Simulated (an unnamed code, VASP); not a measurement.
**One calculation of TiGeB4, two programs**

Contents of INCAR:

```
SYSTEM = TiGeB4
PREC     = Accurate       ! precision mode
ENCUT    = 600            ! plane-wave cutoff, eV
EDIFF    = 1E-6           ! SCF threshold, eV
ISMEAR   = 0              ! smearing method
SIGMA    = 0.1            ! smearing width, eV
LREAL    = .FALSE.        ! projectors in reciprocal space
LASPH    = .TRUE.         ! aspherical terms in the spheres
NELM     = 60             ! most SCF steps
ALGO     = Normal         ! electronic algorithm
ISIF     = 3              ! what is computed and relaxed
LWAVE    = .FALSE.        ! write WAVECAR
LCHARG   = .FALSE.        ! write CHGCAR
GGA      = CA             ! functional
IBRION   = 2              ! ionic algorithm
NSW      = 100            ! ionic steps
EDIFFG   = -0.05          ! ionic threshold
```

File KPOINTS:

```
regular mesh
0
G
  9 9 4
  0 0 0
```

POSCAR

```
TiGeB4
1.0
    2.8940345470      0.0000000000      0.0000000000
   -1.4470172735      2.5063074372      0.0000000000
    0.0000000000      0.0000000000      6.3489592500
Ti Ge B
1 1 4
Direct
    0.0000000000      0.0000000000      0.0000000000
    0.0000000000      0.0000000000      0.5000000000
    0.3333333333      0.6666666667      0.7664294100
    0.3333333333      0.6666666667      0.2335705900
    0.6666666667      0.3333333333      0.7664294100
    0.6666666667      0.3333333333      0.2335705900
```

Input for the unnamed code:

```yaml
crystal:
  lattice:
    - [2.894034547, 0.0, 0.0]
    - [-1.4470172735, 2.5063074372, 0.0]
    - [0.0, 0.0, 6.34895925]
  atoms:
    - { symbol: Ti, position: [0.0, 0.0, 0.0] }
    - { symbol: Ge, position: [0.0, 0.0, 0.5] }
    - { symbol: B, position: [0.3333333333, 0.6666666667, 0.76642941] }
    - { symbol: B, position: [0.3333333333, 0.6666666667, 0.23357059] }
    - { symbol: B, position: [0.6666666667, 0.3333333333, 0.76642941] }
    - { symbol: B, position: [0.6666666667, 0.3333333333, 0.23357059] }
basis:
  ecutwfc: 420
kpoints:
  mp_grid: { grid: [9, 9, 4] }
hamiltonian:
  xc: lda
scf:
  occupations: { method: gaussian, width: 0.1 }
output:
  forces: true
  stress: true
  eigenvalues: true
relax:
  adjacent_minimum: "off"
  f_tol: 0.05
  max_steps: 80
  cell: { stress_tol: 0.5 }
```

The cell comes from a database or a generator and needn't be the stable form of this composition.

Alike in both runs: task relaxation of cell and atoms; functional LDA; k mesh 9 × 9 × 4; occupations gaussian, width 0.1 eV; no spin polarisation.

|  | VASP | unnamed code |
| --- | --- | --- |
| version | VASP 6.6.1 | unnamed code |
| potentials or method | VASP PAW LDA potentials, release 64 (Ti_sv, Ge_d, B) | scalar-relativistic, plane waves, PAW |
| plane-wave cutoff (eV) | 600 | 420 |
| valence electrons in the cell | 38 | 38 |

|  | VASP | unnamed code | unnamed code less VASP |
| --- | --- | --- | --- |
| gap on the k mesh at the Fermi level, each at its own relaxed structure (eV) | none | none | - |
| relaxed volume (Å³/atom) | 9.22 | 9.21 | -0.013 |
| relaxed cell length with the largest relative difference (Å) | 7.054 | 7.065 | +0.0107 |
| energy change over the relaxation (meV/atom) | -212 | -208 | +4.1 |

A gap of «none» marks a metal or a gap that the smearing closes.

Caveats: the volume moved by over 15 % (VASP).
